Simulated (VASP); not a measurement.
Consider the following.

```yaml
crystal:
  lattice:
    - [4.13805, 0.00000, 0.00000]
    - [0.00000, 4.09999, 0.00000]
    - [0.00000, 0.00000, 4.18039]
  atoms:
    - { symbol: Sc, position: [0.00000, 0.00000, 0.00000] }
    - { symbol: Al, position: [0.00000, 0.50000, 0.50000] }
    - { symbol: Al, position: [0.50000, 0.00000, 0.50000] }
    - { symbol: Al, position: [0.52063, 0.50000, 0.00000] }
```

Level of theory: PBE GGA, VASP's PBE PAW potentials (set 64) (plane waves; VASP). Run with 400 eV cut-off, 7×7×7 Γ-centred mesh, first-order Methfessel-Paxton smearing of 0.10 eV, potentials Sc_sv Al.

Problem. Give the force on each atom (eV/Å).

Solution. 
```json
[
 {"atom": "Sc1", "Fx": "0.361", "Fy": "0.000", "Fz": "0.000"},
 {"atom": "Al2", "Fx": "0.131", "Fy": "0.000", "Fz": "0.000"},
 {"atom": "Al3", "Fx": "0.014", "Fy": "0.000", "Fz": "0.000"},
 {"atom": "Al4", "Fx": "-0.506", "Fy": "0.000", "Fz": "0.000"}
]
```

Problem. Give the stress tensor in GPa (positive for a compressed cell).

Solution. 
```
-1.82   0.00   0.00
 0.00  -0.91   0.00
 0.00   0.00  -3.23
```
The pressure is its mean diagonal, -1.98 GPa.

The compound is Al3Sc in the L1_2 structure. The cell was not relaxed at this level, atoms are displaced from their ideal sites.
